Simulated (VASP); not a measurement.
Input:

```
V3Ge
1.0
    4.73201     0.00000     0.00000
    0.00000     4.73201     0.00000
    0.00000     0.00000     4.73201
V Ge
6 2
Direct
  0.50000   0.25000   0.00000
  0.50000   0.75000   0.00000
  0.25000   0.00000   0.50000
  0.75000   0.00000   0.50000
  0.00000   0.50000   0.25000
  0.00000   0.50000   0.75000
  0.50000   0.50000   0.50000
  0.00000   0.00000   0.00000
```

The numbers are results of r2SCAN meta-GGA, VASP's PBE PAW potentials (set 64) (plane waves; VASP), not measurements. Run with 400 eV cut-off, 7×7×7 Γ-centred mesh, tetrahedra with Blöchl corrections, potentials V_sv Ge_d.

The run has a spin-polarised start.

Task: What does the run give for the cell moment, energy per atom (σ→0), band gap (over mesh and band path) with the smallest direct gap where there is one?

Result: 
- band gap (over mesh and band path) = none (metal, semimetal or under 0.01 eV)
- cell moment = 1.74 μB
- energy per atom (σ→0) = -14.451 eV/atom

Task: Give the moment on each site (PAW-sphere projection).

Result: 
```json
[
 {"site": "V1", "moment (μB)": "0.25"},
 {"site": "V2", "moment (μB)": "0.25"},
 {"site": "V3", "moment (μB)": "0.25"},
 {"site": "V4", "moment (μB)": "0.25"},
 {"site": "V5", "moment (μB)": "0.25"},
 {"site": "V6", "moment (μB)": "0.25"},
 {"site": "Ge7", "moment (μB)": "-0.01"},
 {"site": "Ge8", "moment (μB)": "-0.01"}
]
```

Total energies compare only between runs with the same potentials, cut-off and functional.

The structure comes from a computed database's V3Ge entry (Pm-3n); how it stands against other phases isn't given here. It was relaxed first.
